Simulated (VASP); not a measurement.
Calculation: optB88-vdW, VASP's PBE PAW potentials (set 64) (plane waves; VASP).

VASP input:

KPOINTS:
```
Automatic mesh
0
Gamma
6 6 3
0 0 0
```

### POSCAR
```
PbI2
1
    2.3229178842    -4.0234119617     0.0000000000
    2.3229178842     4.0234119617     0.0000000000
    0.0000000000     0.0000000000     7.1230833359
Pb I
1 2
Direct
  0.0000000000   0.0000000000   0.0000000000
  0.3333330000   0.6666670000   0.2689724289
  0.6666670000   0.3333330000   0.7310275711
```

**INCAR**
```
PARAM2 = 0.22
NELM = 100
EDIFFG = -0.01
GGA = BO
AGGAC = 0.0
LWAVE = .FALSE.
SIGMA = 0.05   # width (eV)
NSW = 30
SYSTEM = PbI2
ALGO = Normal   # blocked Davidson
LUSE_VDW = .TRUE.
LMAXMIX = 4   # l cut-off of mixed one-centre charges
LASPH = .TRUE.
LCHARG = .FALSE.
ISIF = 4
EDIFF = 1E-7
ENCUT = 520   # plane-wave cut-off (eV)
IBRION = 2
LREAL = .FALSE.   # projection in real space or not
PREC = Accurate
PARAM1 = 0.1833333333
ISMEAR = 0   # Gaussian
```

POTCAR, in this order: Pb_d I (PBE.64 set). Program: vasp_std.

The resulting files:

### OUTCAR
```
 ion  position               nearest neighbor table
   1  0.000  0.000  0.000-   2 3.30   3 3.30   3 3.30   2 3.30   3 3.30   2 3.30
   2  0.333  0.667  0.269-   1 3.30   1 3.30   1 3.30
   3  0.667  0.333  0.731-   1 3.30   1 3.30   1 3.30
  LATTYP: Found a hexagonal cell.
 ALAT       =     4.6458359108
 C/A-ratio  =     1.5332188809
 Subroutine PRICEL returns:
 Original cell was already a primitive cell.
 Subroutine GETGRP returns: Found 12 space group operations
The static configuration has the point symmetry D_3d.
The dynamic configuration has the point symmetry D_3d.
 Subroutine INISYM returns: Found 12 space group operations
 Subroutine IBZKPT returns following result:
 Found     17 irreducible k-points:

 Following reciprocal coordinates:
            Coordinates               Weight
  0.000000  0.000000  0.000000      1.000000
  0.166667 -0.000000  0.000000      6.000000
  0.333333 -0.000000  0.000000      6.000000
  0.500000 -0.000000  0.000000      3.000000
  0.166667  0.166667  0.000000      6.000000
  0.333333  0.166667  0.000000     12.000000
  0.333333  0.333333  0.000000      2.000000
  0.000000  0.000000  0.333333      2.000000
  0.166667 -0.000000  0.333333      6.000000
 -0.000000  0.166667  0.333333      6.000000
  0.333333 -0.000000  0.333333      6.000000
 -0.000000  0.333333  0.333333      6.000000
  0.500000 -0.000000  0.333333      6.000000
  0.166667  0.166667  0.333333     12.000000
  0.333333  0.166667  0.333333     12.000000
 -0.166667  0.500000  0.333333     12.000000
  0.333333  0.333333  0.333333      4.000000
   k-points           NKPTS =     17   k-points in BZ     NKDIM =     17   number of bands    NBANDS=     18
   number of dos      NEDOS =    301   number of ions     NIONS =      3
   total plane-waves  NPLWV =  69984
   dimension x,y,z NGX =    36 NGY =   36 NGZ =   54
   dimension x,y,z NGXF=    72 NGYF=   72 NGZF=  108
   ions per type =               1   2
   PREC   = accura    normal or accurate (medium, high low for compatibility)
   ISTART =      0    job   : 0-new  1-cont  2-samecut
   ICHARG =      2    charge: 1-file 2-atom 10-const
   ISPIN  =      1    spin polarized calculation?
   LNONCOLLINEAR =      F non collinear calculations
   LSORBIT =      F    spin-orbit coupling
   INIWAV =      1    electr: 0-lowe 1-rand  2-diag
   ENCUT  =  520.0 eV  38.22 Ry    6.18 a.u.   8.64  8.64 13.24*2*pi/ulx,y,z
   NELM   =    100;   NELMIN=  2; NELMDL= -5     # of ELM steps
   EDIFF  = 0.1E-06   stopping-criterion for ELM
   LREAL  =      F    real-space projection
   NLSPLINE    = F    spline interpolate recip. space projectors
   LMAXMIX     =    4 max onsite mixed and CHGCAR
   VOSKOWN=      0    Vosko Wilk Nusair interpolation
   EDIFFG = -.1E-01   stopping-criterion for IOM
   NSW    =     30    number of steps for IOM
   NBLOCK =      1;   KBLOCK =     30    inner block; outer block
   IBRION =      2    ionic relax: 0-MD 1-quasi-New 2-CG
   NFREE  =      1    steps in history (QN), initial steepest desc. (CG)
   ISIF   =      4    stress and relaxation
   ISYM   =      2    0-nonsym 1-usesym 2-fastsym
   TEIN   =    0.0    initial temperature
   TEBEG  =    0.0;   TEEND  =   0.0 temperature during run
   SMASS  =  -3.00    Nose mass-parameter (am)
   PSTRESS=    0.0 pullay stress
   NELECT =      28.0000    total number of electrons
   EFERMI =   0.00;   METHOD = LEGACY
   ISMEAR =     0;   SIGMA  =   0.05  broadening in eV -4-tet -1-fermi 0-gaus
   IALGO  =     38    algorithm
   LDIAG  =      T    sub-space diagonalisation (order eigenvalues)
   IMIX   =      4    mixing-type and parameters
     AMIX     =   0.40;   BMIX     =  1.00
     AMIX_MAG =   1.60;   BMIX_MAG =  1.00
     AMIN     =   0.10
...
```

OSZICAR:
```
       N       E                     dE             d eps       ncg     rms          rms(c)
DAV:   1     0.240224392806E+03    0.24022E+03   -0.11784E+04   612   0.136E+03
DAV:   2     0.196348469618E+02   -0.22059E+03   -0.21518E+03   724   0.324E+02
DAV:   3    -0.117831593488E+01   -0.20813E+02   -0.20728E+02   828   0.107E+02
DAV:   4    -0.175410477824E+01   -0.57579E+00   -0.57553E+00   796   0.224E+01
DAV:   5    -0.176559465326E+01   -0.11490E-01   -0.11489E-01   770   0.280E+00    0.303E+00
DAV:   6    -0.150384525510E+01    0.26175E+00   -0.70993E-01   782   0.529E+00    0.201E+00
DAV:   7    -0.149775182226E+01    0.60934E-02   -0.20268E-01   752   0.217E+00    0.104E+00
DAV:   8    -0.150139738593E+01   -0.36456E-02   -0.23883E-02   640   0.146E+00    0.198E-01
DAV:   9    -0.150133283220E+01    0.64554E-04   -0.52556E-03   650   0.515E-01    0.829E-02
DAV:  10    -0.150149493440E+01   -0.16210E-03   -0.56077E-04   628   0.190E-01    0.337E-02
DAV:  11    -0.150152844686E+01   -0.33512E-04   -0.68686E-05   668   0.592E-02    0.130E-02
DAV:  12    -0.150152861510E+01   -0.16824E-06   -0.14056E-05   768   0.214E-02    0.484E-03
DAV:  13    -0.150152860559E+01    0.95042E-08   -0.10355E-06   652   0.584E-03    0.195E-03
DAV:  14    -0.150152854889E+01    0.56708E-07   -0.22635E-07   494   0.347E-03
   1 F= -.15015285E+01 E0= -.15015285E+01  d E =-.150153E+01
       N       E                     dE             d eps       ncg     rms          rms(c)
DAV:   1    -0.150249706846E+01   -0.96846E-03   -0.48170E-02   616   0.921E-01    0.691E-02
DAV:   2    -0.150267887571E+01   -0.18181E-03   -0.20216E-03   634   0.251E-01    0.253E-02
DAV:   3    -0.150267805685E+01    0.81886E-06   -0.41364E-05   718   0.501E-02    0.206E-02
DAV:   4    -0.150267699770E+01    0.10591E-05   -0.44925E-06   658   0.133E-02    0.925E-03
DAV:   5    -0.150267717564E+01   -0.17794E-06   -0.14048E-06   768   0.745E-03    0.163E-03
DAV:   6    -0.150267731653E+01   -0.14089E-06   -0.16478E-07   426   0.299E-03    0.202E-03
DAV:   7    -0.150267731632E+01    0.20736E-09   -0.21747E-08   316   0.175E-03
   2 F= -.15026773E+01 E0= -.15026773E+01  d E =-.114877E-02
       N       E                     dE             d eps       ncg     rms          rms(c)
DAV:   1    -0.150313984768E+01   -0.46253E-03   -0.43358E-01   616   0.276E+00    0.209E-01
DAV:   2    -0.150477208026E+01   -0.16322E-02   -0.18167E-02   640   0.750E-01    0.747E-02
DAV:   3    -0.150476092561E+01    0.11155E-04   -0.34676E-04   712   0.143E-01    0.608E-02
DAV:   4    -0.150474880799E+01    0.12118E-04   -0.41275E-05   648   0.400E-02    0.274E-02
DAV:   5    -0.150474847809E+01    0.32989E-06   -0.12378E-05   762   0.221E-02    0.479E-03
DAV:   6    -0.150474901226E+01   -0.53417E-06   -0.15439E-06   742   0.861E-03    0.696E-03
DAV:   7    -0.150474899984E+01    0.12421E-07   -0.35273E-08   320   0.149E-03
   3 F= -.15047490E+01 E0= -.15047490E+01  d E =-.322045E-02
       N       E                     dE             d eps       ncg     rms          rms(c)
DAV:   1    -0.149625275062E+01    0.84963E-02   -0.17341E+00   616   0.553E+00    0.426E-01
DAV:   2    -0.150277376264E+01   -0.65210E-02   -0.72602E-02   642   0.149E+00    0.146E-01
DAV:   3    -0.150273338823E+01    0.40374E-04   -0.13916E-03   724   0.288E-01    0.118E-01
DAV:   4    -0.150268170838E+01    0.51680E-04   -0.16440E-04   662   0.771E-02    0.539E-02
DAV:   5    -0.150267941151E+01    0.22969E-05   -0.48623E-05   684   0.430E-02    0.953E-03
DAV:   6    -0.150268072986E+01   -0.13183E-05   -0.53880E-06   732   0.165E-02    0.126E-02
DAV:   7    -0.150268075518E+01   -0.25319E-07   -0.16779E-07   398   0.311E-03
   4 F= -.15026808E+01 E0= -.15026808E+01  d E =-.115221E-02
       N       E                     dE             d eps       ncg     rms          rms(c)
DAV:   1    -0.150128524002E+01    0.13955E-02   -0.97423E-01   616   0.416E+00    0.311E-01
DAV:   2    -0.150508801971E+01   -0.38028E-02   -0.42265E-02   644   0.114E+00    0.113E-01
DAV:   3    -0.150505012948E+01    0.37890E-04   -0.80421E-04   716   0.214E-01    0.938E-02
DAV:   4    -0.150501748999E+01    0.32639E-04   -0.91189E-05   694   0.577E-02    0.423E-02
DAV:   5    -0.150501082673E+01    0.66633E-05   -0.28034E-05   774   0.338E-02    0.785E-03
DAV:   6    -0.150501067436E+01    0.15237E-06   -0.45309E-06   692   0.140E-02    0.117E-02
DAV:   7    -0.150501070453E+01   -0.30167E-07   -0.11945E-07   374   0.262E-03
   5 F= -.15050107E+01 E0= -.15050107E+01  d E =-.348216E-02
       N       E                     dE             d eps       ncg     rms          rms(c)
DAV:   1    -0.150566593708E+01   -0.65526E-03   -0.36400E-02   614   0.134E+00    0.126E-01
DAV:   2    -0.150535357772E+01    0.31236E-03   -0.13926E-03   774   0.387E-01    0.719E-02
DAV:   3    -0.150517296373E+01    0.18061E-03   -0.24541E-04   680   0.174E-01    0.312E-02
DAV:   4    -0.150515404438E+01    0.18919E-04   -0.62877E-05   846   0.851E-02    0.678E-03
DAV:   5    -0.150515427396E+01   -0.22959E-06   -0.45431E-06   746   0.194E-02    0.414E-03
DAV:   6    -0.150515438631E+01   -0.11235E-06   -0.29748E-07   568   0.461E-03    0.125E-03
DAV:   7    -0.150515442188E+01   -0.35570E-07   -0.52549E-08   338   0.210E-03
   6 F= -.15051544E+01 E0= -.15051544E+01  d E =-.143717E-03
       N       E                     dE             d eps       ncg     rms          rms(c)
DAV:   1    -0.150992360226E+01   -0.47692E-02   -0.32699E-01   614   0.402E+00    0.377E-01
DAV:   2    -0.150710086346E+01    0.28227E-02   -0.12502E-02   686   0.103E+00    0.216E-01
DAV:   3    -0.150551102113E+01    0.15898E-02   -0.21713E-03   688   0.422E-01    0.968E-02
DAV:   4    -0.150531166830E+01    0.19935E-03   -0.50878E-04   800   0.250E-01    0.203E-02
DAV:   5    -0.150531483843E+01   -0.31701E-05   -0.53897E-05   718   0.611E-02    0.135E-02
DAV:   6    -0.150531597601E+01   -0.11376E-05   -0.24645E-06   622   0.136E-02    0.438E-03
DAV:   7    -0.150531638759E+01   -0.41158E-06   -0.60512E-07   636   0.617E-03    0.142E-03
DAV:   8    -0.150531643156E+01   -0.43965E-07   -0.60617E-08   348   0.201E-03
   7 F= -.15053164E+01 E0= -.15053164E+01  d E =-.305727E-03
```

File OUTCAR:
```
------------------------ aborting loop because EDIFF is reached ----------------------------------------
  FORCE on cell =-STRESS in cart. coord.  units (eV):
  Direction    XX          YY          ZZ          XY          YZ          ZX
  --------------------------------------------------------------------------------------
  Total       -0.3533586     -0.3533586     -0.3598907     -0.0000000     -0.0000000      0.0000000
  in kB       -4.2520645     -4.2520648     -4.3306670     -0.0000000     -0.0000000      0.0000000
  external PRESSURE =      -4.2782654 kB  Pullay stress =       0.0000000 kB
  volume of cell :      133.15
      direct lattice vectors                 reciprocal lattice vectors
     2.315124415 -4.009913241 -0.000000000     0.215971114 -0.124690977  0.000000000
     2.315124415  4.009913241  0.000000000     0.215971114  0.124690977 -0.000000000
    -0.000000000  0.000000000  7.171121397     0.000000000 -0.000000000  0.139448204
  FREE ENERGIE OF THE ION-ELECTRON SYSTEM (eV)
  ---------------------------------------------------
  free  energy   TOTEN  =        -1.5053164316 eV

  energy  without entropy=       -1.5053164316  energy(sigma->0) =       -1.50531643

 reached required accuracy - stopping structural energy minimisation
```
(Selected blocks of OUTCAR.)

CONTCAR:
```
PbI2
   1.00000000000000
     2.3151244145536931   -4.0099132408019837   -0.0000000000000000
     2.3151244145536931    4.0099132408019837    0.0000000000000000
    -0.0000000000000000    0.0000000000000001    7.1711213974146899
  Pb              I
     1     2
Direct
     0.0000000000000000    1.0000000000000000    0.0000000000000000
     0.3333330000000032    0.6666669999999968    0.2642678667449745
     0.6666669999999968    0.3333330000000032    0.7357321332550254
```

The compound is PbI2 in the 1T layered structure. This cell is one point of a volume scan, at 1.03 of the reference volume. Symmetry was kept, so distortions that lower it aren't found.
